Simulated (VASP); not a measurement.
Set up this calculation in VASP 6.6.1, as the native input.

```
Task                   : single point
Functional             : r2SCAN
Potentials or basis    : VASP PAW PBE potentials, release 64 (Hf_pv, Te, Se)
Cutoff                 : 520 eV
k mesh                 : 6 × 8 × 4
Occupations            : gaussian, width 0.1 eV
Spin                   : no spin polarisation
Further INCAR settings : ALGO = Normal; EDIFF = 1e-06; NBANDS = 31
```

The structure of HfTeSe lies in POSCAR:

```
HfTeSe
1.0
    6.6953780000      0.0000000000      0.0000000000
    0.0000000000      3.8522200000      0.0000000000
   -0.2548080000      0.0000000000      7.2249270000
Hf Te Se
2 2 2
Direct
    0.0000000000      0.5000000000      0.0000000000
    0.5000000000      0.0000000000      0.0000000000
    0.3239130000      0.5000000000      0.7442530000
    0.6760870000      0.5000000000      0.2557470000
    0.1761240000      0.0000000000      0.2086780000
    0.8238760000      0.0000000000      0.7913220000
```

The cell was built by a generator and needn't be a form met in nature.

The input as run:

INCAR

```
PREC = Accurate ; ENCUT = 520
EDIFF = 1E-6 ; ISMEAR = 0
SIGMA = 0.1 ; LREAL = False
LASPH = True ; NELM = 150
ALGO = Normal ; ISIF = 2
LWAVE = False ; LCHARG = False
METAGGA = R2SCAN ; LMIXTAU = True
NBANDS = 31 ; KPAR = 4
```

KPOINTS

```
regular mesh
0
Gamma
  6 8 4
```

Potentials or basis: VASP PAW PBE potentials, release 64 (Hf_pv, Te, Se).

Run with:

```sh
$ cat potpaw_PBE.64/Hf_pv/POTCAR potpaw_PBE.64/Te/POTCAR potpaw_PBE.64/Se/POTCAR > POTCAR
$ mpirun -np 4 vasp_std > vasp.out
```

It gave:

```yaml
Pressure: -0.8 GPa
Largest_force: 0.234 eV/Å
Band_gap_on_the_k_mesh: none (metal or under the smearing width)
```

Caveat: the PAW data sets were made with another functional, which shifts forces and pressure a little.

It took 5.5 min on 4 MPI ranks on Intel(R) Xeon(R) Platinum 8488C (Sapphire Rapids), on a shared host, peak memory 0.57 GiB a rank.
